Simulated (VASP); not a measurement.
The cell holds one MgS (rock salt) (110) slab, with vacuum along c, ions free to move until forces fall under 0.03 eV/Å, no reconstruction beyond this cell, dipole correction on. Ionisation potential and electron affinity count from the cell's own band edges, surface states included.

Consider the following.

```
MgS
1.0
    3.69295     0.00000     0.00000
    0.00000     5.22262     0.00000
    0.00000     0.00000    26.14409
Mg S
6 6
Direct
  0.00000   0.00000   0.33398
  0.50000   0.50000   0.38556
  0.00000   0.00000   0.46970
  0.50000   0.50000   0.53030
  0.00000   0.00000   0.61444
  0.50000   0.50000   0.66602
  0.50000   0.00000   0.39538
  0.00000   0.50000   0.32031
  0.50000   0.00000   0.53680
  0.00000   0.50000   0.46320
  0.50000   0.00000   0.67969
  0.00000   0.50000   0.60462
```

Computed with PBE GGA, VASP's PBE PAW potentials (set 64) (plane waves; VASP 6.6.1). Settings: 400 eV cut-off, 6×4×1 Γ-centred mesh, Gaussian smearing of 0.050 eV, potentials Mg S.

Slab and bulk use different k-meshes, so the surface energy is good to a few per cent at best.

Q: Predict its surface energy, ionisation potential, electron affinity, band gap (on the k-mesh).

A: 
| Property | Value |
|---|---|
| surface energy | 0.89 J/m^2 |
| ionisation potential | 5.16 eV |
| electron affinity | 3.38 eV |
| band gap (on the k-mesh) | 1.77 eV |

The cell is a thin slab with vacuum, built from MgS (rock salt): (110) face.
